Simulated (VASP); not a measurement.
# Ti7Cu5Ni4Ag4 in VASP: notebook

Ti7Cu5Ni4Ag4 is run at these levels: PBE; tasks: single point.

Program: VASP 6.6.1. These are calculated values, not measurements. Logs are shortened: lines on timing, memory, paths and dates and some standing lists are left out, and cuts for length are marked.

## (1) The cell of the first run

The cell holds a disordered packing, 20 atoms: a = 6.721 Å, b = 6.670 Å, c = 6.500 Å, α = 86.41°, β = 87.69°, γ = 88.07°.

## (2) Single point, PBE

File INCAR:

```
SYSTEM = Ti7Cu5Ni4Ag4
PREC     = Accurate       ! precision mode
ENCUT    = 400            ! plane-wave cutoff, eV
EDIFF    = 1E-6           ! SCF threshold, eV
ISMEAR   = -1             ! smearing method
SIGMA    = 0.05           ! smearing width, eV
LREAL    = Auto         
LASPH    = .True.         ! aspherical terms in the spheres
NELM     = 120            ! most SCF steps
ALGO     = Normal         ! electronic algorithm
ISIF     = 2              ! what is computed and relaxed
LWAVE    = .False.        ! write WAVECAR
LCHARG   = .False.        ! write CHGCAR
GGA      = PE             ! functional
NBANDS   = 128            ! bands
ISYM     = -1           
GGA_COMPAT= .False.
```

File KPOINTS:

```
explicit points
1
Reciprocal
  0.25000000   0.25000000   0.25000000 1
```

File POSCAR:

```
Ti7Cu5Ni4Ag4
1.0
    6.7185500000      0.1110650000      0.1315620000
    0.1110650000      6.6664200000      0.2049450000
    0.1315620000      0.2049450000      6.4951710000
Ti Cu Ni Ag
7 5 4 4
Direct
    0.6616945117      0.1754748421      0.9897479920
    0.9156434034      0.8841895007      0.8863768029
    0.3610249812      0.8727496701      0.1436331931
    0.0120688236      0.6084656653      0.2079382060
    0.2014671210      0.6553441872      0.7763812636
    0.2308070284      0.1181175051      0.8216180873
    0.8235810202      0.1800463587      0.5584050725
    0.5502406365      0.9186240400      0.6991136704
    0.6737182655      0.4476255307      0.2975222151
    0.4201487407      0.1033419784      0.4055046387
    0.5133002185      0.3588729737      0.6601495134
    0.0335402504      0.1431829157      0.1763468206
    0.9483633917      0.3603711803      0.8548555756
    0.4097518912      0.6546085721      0.4647111628
    0.8644910279      0.6275979648      0.5886246515
    0.1236695218      0.9400992193      0.4757149821
    0.6273220795      0.6027137760      0.9108848832
    0.7349130947      0.8724472866      0.3101067938
    0.3358450941      0.3750349287      0.1116788171
    0.1496980028      0.3600893384      0.5035888850
```

Potentials or basis: VASP PAW PBE potentials, release 64 (Ti_sv, Cu, Ni, Ag).

Launch:

```
cat potpaw_PBE.64/Ti_sv/POTCAR potpaw_PBE.64/Cu/POTCAR potpaw_PBE.64/Ni/POTCAR potpaw_PBE.64/Ag/POTCAR > POTCAR
mpirun -np 1 vasp_std > vasp.out
```

OUTCAR:

```text
SYSTEM = Ti7Cu5Ni4Ag4
   PREC = Accurate
   ENCUT = 400
   EDIFF = 1E-6
   ISMEAR = -1
   LREAL = Auto
   LASPH = .True.
   NELM = 120
   ISIF = 2
   GGA = PE
   ISYM = -1

 ion  position               nearest neighbor table
   1  0.662  0.175  0.990-  13 2.43  11 2.62   2 2.64  19 2.64   8 2.77   9 2.79  12 2.82  18 2.86
                            17 2.87
   2  0.916  0.884  0.886-   5 2.52   1 2.64   6 2.68  15 2.70  17 2.74   4 2.78   8 2.78  12 2.79
                             7 2.88  18 2.96  16 2.97
   3  0.361  0.873  0.144-  10 2.42  14 2.49  16 2.68   6 2.73  18 2.78  12 2.81  17 2.94
   4  0.012  0.608  0.208-   9 2.58  18 2.61  20 2.63  15 2.64  19 2.71   2 2.78  13 2.96
   5  0.201  0.655  0.776-  14 2.42   2 2.52  15 2.63  13 2.66  16 2.69  20 2.77  19 2.93  17 3.03

   6  0.231  0.118  0.822-  13 2.46  20 2.61   8 2.61  12 2.62  11 2.67   2 2.68   3 2.73  16 2.74
                            19 2.75
   7  0.824  0.180  0.558-  11 2.46  13 2.52  20 2.54   9 2.59  16 2.59   8 2.67  18 2.78  12 2.83
                             2 2.88
   8  0.550  0.919  0.699-  10 2.39  17 2.49   6 2.61  14 2.62   7 2.67   1 2.77   2 2.78  18 2.80
                            15 2.92
   9  0.674  0.448  0.298-  14 2.47   4 2.58   7 2.59  11 2.59  17 2.68  19 2.69  15 2.69   1 2.79
                            18 2.88
  10  0.420  0.103  0.406-  16 2.32   8 2.39   3 2.42  20 2.54  11 2.56  19 2.61  18 2.65
  11  0.513  0.359  0.660-  14 2.38   7 2.46  17 2.53  10 2.56   9 2.59   1 2.62   6 2.67  20 2.68
                            19 3.13
  12  0.034  0.143  0.176-  16 2.39  13 2.54  19 2.60   6 2.62   2 2.79  20 2.80   3 2.81   1 2.82
                            18 2.82   7 2.83
  13  0.948  0.360  0.855-   1 2.43   6 2.46  15 2.47   7 2.52  12 2.54  20 2.61   5 2.66  17 2.68
                             4 2.96  19 3.16
  14  0.410  0.655  0.465-  11 2.38   5 2.42   9 2.47   3 2.49   8 2.62  16 2.66  20 2.67  18 2.78
                            19 3.11  17 3.29
  15  0.864  0.628  0.589-  13 2.47  18 2.52  17 2.58   5 2.63   4 2.64  20 2.64   9 2.69   2 2.70
                            16 2.81   8 2.92
  16  0.124  0.940  0.476-  10 2.32  12 2.39   7 2.59  14 2.66   3 2.68   5 2.69   6 2.74  15 2.81
                            20 2.83  18 2.93   2 2.97
  17  0.627  0.603  0.911-   8 2.49  11 2.53  15 2.58  13 2.68   9 2.68   2 2.74  19 2.76   1 2.87
                             3 2.94   5 3.03  14 3.29  18 3.36
  18  0.735  0.872  0.310-  15 2.52   4 2.61  10 2.65   3 2.78   7 2.78  14 2.78   8 2.80  12 2.82
                             1 2.86   9 2.88  16 2.93   2 2.96  17 3.36
  19  0.336  0.375  0.112-  12 2.60  10 2.61   1 2.64   9 2.69   4 2.71   6 2.75  17 2.76  20 2.79
                             5 2.93  14 3.11  11 3.13  13 3.16
  20  0.150  0.360  0.504-   7 2.54  10 2.54   6 2.61  13 2.61   4 2.63  15 2.64  14 2.67  11 2.68
                             5 2.77  19 2.79  12 2.80  16 2.83

IMPORTANT INFORMATION: All symmetrisations will be switched off!
NOSYMM: (Re-)initialisation of all symmetry stuff for point group C_1.

----------------------------------------------------------------------------------------

                                     Primitive cell

  volume of cell :     290.4384

  direct lattice vectors                    reciprocal lattice vectors
     6.718550000  0.111065000  0.131562000     0.148938762 -0.002390948 -0.002941365
     0.111065000  6.666420000  0.204945000    -0.002390948  0.150189586 -0.004690569
     0.131562000  0.204945000  6.495171000    -0.002941365 -0.004690569  0.154168117

  length of vectors
     6.720755768  6.670494247  6.499735174     0.148986990  0.150281835  0.154267499

  position of ions in fractional coordinates (direct lattice)
     0.661694512  0.175474842  0.989747992
     0.915643403  0.884189501  0.886376803
     0.361024981  0.872749670  0.143633193
     0.012068824  0.608465665  0.207938206
     0.201467121  0.655344187  0.776381264
     0.230807028  0.118117505  0.821618087
[... 12 lines left out ...]
     0.335845094  0.375034929  0.111678817
     0.149698003  0.360089338  0.503588885

  ion indices of the primitive-cell ions
   primitive index   ion index
                 1           1
                 2           2
                 3           3
                 4           4
                 5           5
                 6           6
[... 12 lines left out ...]
                19          19
                20          20

----------------------------------------------------------------------------------------

 KPOINTS: explicit points

Read explicit list of k-points.

 Found      1 k-points:

 Following reciprocal coordinates:
            Coordinates               Weight
  0.250000  0.250000  0.250000      1.000000
   k-points           NKPTS =      1   k-points in BZ     NKDIM =      1   number of bands    NBANDS=    128
   number of dos      NEDOS =    301   number of ions     NIONS =     20
   total plane-waves  NPLWV =  96768
   dimension x,y,z NGX =    48 NGY =   48 NGZ =   42
   dimension x,y,z NGXF=    96 NGYF=   96 NGZF=   84
   ions per type =               7   5   4   4
   NGX,Y,Z   is equivalent  to a cutoff of  11.87, 11.96, 10.74 a.u.
   NGXF,Y,Z  is equivalent  to a cutoff of  23.75, 23.93, 21.48 a.u.
 SYSTEM =  Ti7Cu5Ni4Ag4
   PREC   = accura    normal or accurate (medium, high low for compatibility)
   ISTART =      0    job   : 0-new  1-cont  2-samecut
   ICHARG =      2    charge: 1-file 2-atom 10-const
   ISPIN  =      1    spin polarized calculation?
   LNONCOLLINEAR =      F non collinear calculations
   LSORBIT =      F    spin-orbit coupling
   LASPH  =      T    aspherical Exc in radial PAW
   ENCUT  =  400.0 eV  29.40 Ry    5.42 a.u.  10.96 10.88 10.60*2*pi/ulx,y,z
   NELM   =    120;   NELMIN=  2; NELMDL= -5     # of ELM steps
   EDIFF  = 0.1E-05   stopping-criterion for ELM
   LREAL  =      T    real-space projection
   EDIFFG = 0.1E-04   stopping-criterion for IOM
   NSW    =      0    number of steps for IOM
   IBRION =     -1    ionic relax: 0-MD 1-quasi-New 2-CG
   NFREE  =      0    steps in history (QN), initial steepest desc. (CG)
   ISIF   =      2    stress and relaxation
   ISYM   =     -1    0-nonsym 1-usesym 2-fastsym
   POTIM  = 0.5000    time-step for ionic-motion
   TEBEG  =    0.0;   TEEND  =   0.0 temperature during run
   PSTRESS=    0.0 pullay stress
   NELECT =     223.0000    total number of electrons
   NUPDOWN=      -1.0000    fix difference up-down
   EMIN   =  10.00;   EMAX   =-10.00  energy-range for DOS
   EFERMI =   0.00;   METHOD = LEGACY
   ISMEAR =    -1;   SIGMA  =   0.05  broadening in eV -4-tet -1-fermi 0-gaus
   EFERMI_NEDOS =   21; number of points for ismear=-14 and -15
   IALGO  =     38    algorithm
   IMIX   =      4    mixing-type and parameters
     AMIX     =   0.40;   BMIX     =  1.00
     AMIX_MAG =   1.60;   BMIX_MAG =  1.00
  volume/ion in A,a.u.               =      14.52        98.00
  Fermi-wavevector in a.u.,A,eV,Ry     =   1.499081  2.832852 30.575610  2.247244
  Thomas-Fermi vector in A             =   2.610757
   LORBIT       =      0    0 simple, 1 ext, 2 COOP (PROOUT), +10 PAW based schemes
   GGA     = PE    functional components
   LHFCALC =     F    Hartree Fock is set to
   AEXX    =    0.0000 exact exchange contribution
   IVDW    =     0    specifies the selected vdW correction
   LEPSILON=     F    determine dielectric tensor
   LRPA    =     F    only Hartree local field effects (RPA)
 non-spin polarized calculation
  energy-cutoff  :      400.00
  volume of cell :      290.44
 maximum number of plane-waves:      5271
 NGX is ok and might be reduce to    48
   NGX = 21   NGY = 21   NGZ = 21

 number of electron     222.9999993 magnetization

 Free energy of the ion-electron system (eV)
  ---------------------------------------------------
  ext. energy  EPLUGINS =         0.00000000
  ---------------------------------------------------
  free energy    TOTEN  =      -105.14467372 eV

  energy without entropy =     -104.97846970  energy(sigma->0) =     -105.06157171

 E-fermi :   8.5787     XC(G=0): -12.2033

 val. band max:        8.4687761769   @ k =   0.2500   0.2500   0.2500
 cond. band min:       8.5961266594   @ k =   0.2500   0.2500   0.2500
 fundamental gap:      0.1273504825
 Fermi energy:         8.5786650588

 k-point     1 :       0.2500    0.2500    0.2500
  band No.  band energies     occupation
      1     -48.6820      2.00000
      2     -48.6656      2.00000
      3     -48.4326      2.00000
      4     -48.4140      2.00000
      5     -48.3057      2.00000
      6     -48.2619      2.00000
[... 115 lines left out ...]
    122       9.6223      0.00000
    123       9.7369      0.00000
 [bands above 123 left out]

------------------------ aborting loop because EDIFF is reached ----------------------------------------

  FORCE on cell =-STRESS in cart. coord.  units (eV):
  Direction    XX          YY          ZZ          XY          YZ          ZX
  --------------------------------------------------------------------------------------
  -------------------------------------------------------------------------------------
  Total        5.9198112      4.4400191      4.6084236     -2.3668359     -4.2847152      0.1243358
  in kB       32.6561067     24.4929663     25.4219548    -13.0564378    -23.6362467      0.6858873
  external PRESSURE =      27.5236759 kB  Pullay stress =       0.0000000 kB

 VOLUME and BASIS-vectors are now :
 -----------------------------------------------------------------------------
  energy-cutoff  :      400.00
  volume of cell :      290.44
      direct lattice vectors                 reciprocal lattice vectors
     6.718550000  0.111065000  0.131562000     0.148938762 -0.002390948 -0.002941365
     0.111065000  6.666420000  0.204945000    -0.002390948  0.150189586 -0.004690569
     0.131562000  0.204945000  6.495171000    -0.002941365 -0.004690569  0.154168117

 POSITION                                       TOTAL-FORCE (eV/Angst)
 -----------------------------------------------------------------------------------
      4.59533      1.44612      6.55160        -0.071713     -0.465091      0.325661
      6.36661      6.17773      6.05884        -0.038168     -0.141384     -0.099753
      2.54139      5.88765      1.15929        -0.338971     -0.743715     -0.491639
      0.17602      4.10024      1.47688         0.410879      0.177319     -0.167777
      1.52849      4.55029      5.20354         0.200563      0.467612     -0.042278
      1.67190      0.98144      5.39112         0.229489     -0.365174     -0.628758
[... 12 lines left out ...]
      2.31274      2.56033      0.84642        -0.323468      0.550944      0.043367
      1.11200      2.52034      3.36439         0.643939      0.489679     -0.476773
 -----------------------------------------------------------------------------------
    total drift:                                0.002506     -0.006492      0.002680

  FREE ENERGIE OF THE ION-ELECTRON SYSTEM (eV)
  ---------------------------------------------------
  free  energy   TOTEN  =      -105.1446737156 eV

  energy  without entropy=     -104.9784697028  energy(sigma->0) =     -105.06157171
```

It took 3.7 min on 1 thread of Intel Xeon 6975P-C (Granite Rapids), shared host; peak memory 0.3 GiB.

What came out:

| Item | Value |
| --- | --- |
| Free energy | -105.1447 eV |
| Pressure | 2.8 GPa |
| Largest force | 1.735 eV/Å |
| Band gap on the k mesh | zero (an odd number of electrons rules out a gap without spin polarisation) |

Forces in eV/Å, atoms in the order of the input:
```
Ti  -0.072 -0.465  0.326
Ti  -0.038 -0.141 -0.100
Ti  -0.339 -0.744 -0.492
Ti   0.411  0.177 -0.168
Ti   0.201  0.468 -0.042
Ti   0.229 -0.365 -0.629
Ti  -0.083 -0.635  0.035
Cu  -0.118 -0.072  0.072
Cu  -0.033 -0.137  0.154
Cu   1.137  0.862  0.185
Cu  -0.184 -0.165  0.235
Cu  -0.575  0.030 -0.185
Ni   0.258 -0.003  0.419
Ni  -0.079  0.875 -0.371
Ni   0.268  0.025 -0.097
Ni  -0.890 -1.256  0.799
Ag  -0.102  0.049  0.722
Ag  -0.311  0.457 -0.431
Ag  -0.323  0.551  0.043
Ag   0.644  0.490 -0.477
```

Caveat: the atoms stand as in a frame of molecular dynamics. Spin polarisation is off, so any magnetic state and its effect on volume and gap are missing.

## (3) Single point, PBE

File INCAR:

```
SYSTEM = Ti7Cu5Ni4Ag4
ALGO     = Normal         ! electronic algorithm
EDIFF    = 1E-6           ! SCF threshold, eV
ENCUT    = 400            ! plane-wave cutoff, eV
GGA      = PE             ! functional
GGA_COMPAT= .False.      
ISIF     = 2              ! what is computed and relaxed
ISMEAR   = -1             ! smearing method
ISYM     = -1           
LASPH    = .True.         ! aspherical terms in the spheres
LCHARG   = .False.        ! write CHGCAR
LREAL    = Auto         
LWAVE    = .False.        ! write WAVECAR
NBANDS   = 128            ! bands
NELM     = 120            ! most SCF steps
PREC     = Accurate       ! precision mode
SIGMA    = 0.05           ! smearing width, eV
```

KPOINTS is that of step 2.

File POSCAR:

```
Ti7Cu5Ni4Ag4
1.0
    6.7185500000      0.1110650000      0.1315620000
    0.1110650000      6.6664200000      0.2049450000
    0.1315620000      0.2049450000      6.4951710000
Ti Cu Ni Ag
7 5 4 4
Direct
    0.6735487233      0.1812520929      0.9996766633
    0.9081047225      0.8785340801      0.8896005601
    0.3697341756      0.8713464937      0.1274331230
    0.0213582086      0.6152262885      0.1798824880
    0.2209134961      0.6659029458      0.7778014927
    0.2397833236      0.1264093139      0.8170528027
    0.8371677650      0.1780114938      0.5649934342
    0.5593944719      0.9166432347      0.7032523850
    0.6689619130      0.4523646507      0.2988557437
    0.4350924361      0.1066589076      0.4029099710
    0.5229168234      0.3567313619      0.6727763916
    0.0033711836      0.1417464301      0.1795766822
    0.9793846873      0.3710436801      0.8726079182
    0.4329965140      0.6879054890      0.4585978294
    0.8584721356      0.6243366159      0.5870242710
    0.1231835225      0.9237360917      0.5238716019
    0.6238611794      0.6069572128      0.9202183791
    0.7382171064      0.8653349049      0.3088584764
    0.3351387045      0.3788572407      0.1004627260
    0.1753126284      0.3840417763      0.4894782721
```

Potentials or basis: VASP PAW PBE potentials, release 64 (Ti_sv, Cu, Ni, Ag).

Launch:

```
cat potpaw_PBE.64/Ti_sv/POTCAR potpaw_PBE.64/Cu/POTCAR potpaw_PBE.64/Ni/POTCAR potpaw_PBE.64/Ag/POTCAR > POTCAR
mpirun -np 1 vasp_std > vasp.out
```

It took 3.6 min on 1 thread of Intel Xeon 6975P-C (Granite Rapids), shared host; peak memory 0.31 GiB.

It converged, with:

```yaml
Free_energy: -105.3092 eV
Pressure: 2.4 GPa
Largest_force: 1.092 eV/Å
Band_gap_on_the_k_mesh: zero (an odd number of electrons rules out a gap without spin polarisation)
```

Forces in eV/Å, atoms in the order of the input:
```
Ti  -0.464 -0.257 -0.166
Ti   0.117  0.285 -0.188
Ti  -0.448 -0.108  0.195
Ti   0.065 -0.105  0.492
Ti   0.078 -0.118 -0.258
Ti  -0.188 -0.881 -0.618
Ti   0.376 -0.010 -0.011
Cu  -0.188  0.434  0.060
Cu   0.202 -0.339  0.376
Cu   0.280  0.384  0.175
Cu  -0.048  0.400 -0.307
Cu   0.855 -0.145  0.508
Ni  -0.534  0.396 -0.409
Ni  -0.349 -0.215  0.124
Ni   0.526 -0.405  0.281
Ni  -0.401  0.178 -0.494
Ag   0.518 -0.349  0.435
Ag   0.179  0.923 -0.526
Ag  -0.312 -0.139  0.275
Ag  -0.264  0.071  0.054
```

Stress tensor (GPa, compression positive):
```
 2.19 -2.11  0.87
-2.11  1.96 -1.82
 0.87 -1.82  3.12
```

Levels at points of the mesh, in eV from the Fermi level:
| k point | band 107 | band 108 | band 109 | band 110 | band 111 | band 112 | band 113 | band 114 | band 115 | band 116 |
| --- | --- | --- | --- | --- | --- | --- | --- | --- | --- | --- |
| (0.25, 0.25, 0.25) | -0.54 | -0.43 | -0.35 | -0.22 | -0.07 | 0.00 | 0.07 | 0.17 | 0.36 | 0.44 |

Caveat: the atoms stand as in a frame of molecular dynamics.

(Part 1 of 2 ends here.)

The gap in the log of VASP goes by the Fermi energy; the results here count the filled bands.